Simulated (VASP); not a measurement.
VASP runs on CaSe (rock salt) share one base input (PBE GGA, plane waves, VASP's PBE PAW potentials (set 64)) and change the settings named in each case.

File KPOINTS:
```
Automatic
0
gamma
7 7 7
```

### POSCAR
```
CaSe
1
    0.0000000000     3.0192000000     3.0192000000
    3.0192000000     0.0000000000     3.0192000000
    3.0192000000     3.0192000000     0.0000000000
Ca Se
1 1
Direct
  0.0000000000   0.0000000000   0.0000000000
  0.5000000000   0.5000000000   0.5000000000
```

INCAR:
```
SYSTEM = CaSe
PREC = Accurate; ENCUT = 400; LREAL = F
LASPH = T
EDIFF = 1E-6; NELM = 100; ALGO = Normal
LMAXMIX = 4
ISMEAR = 0; SIGMA = 0.05
GGA = PE
ISIF = 2
LWAVE = F; LCHARG = F
```

POTCAR, in this order: Ca_sv Se (PBE.64 set). Program: vasp_std.

| change | E(σ→0) (eV/atom) | pressure (GPa) | electronic steps |
|---|---|---|---|
| base run | -4.7378 | -1.64 | 13 |
| ALGO = Fast | -4.7378 | -1.67 | 17 |
| ALGO = VeryFast | -4.7378 | -1.64 | 26 |
| ALGO = All | -4.7378 | -1.64 | 22 |
| ALGO = Damped (not converged) | -4.7377 | -1.66 | 100 |
| ALGO = Conjugate | -4.7378 | -1.64 | 22 |

The compound is CaSe in the rock salt structure. The cell was not relaxed at this level.
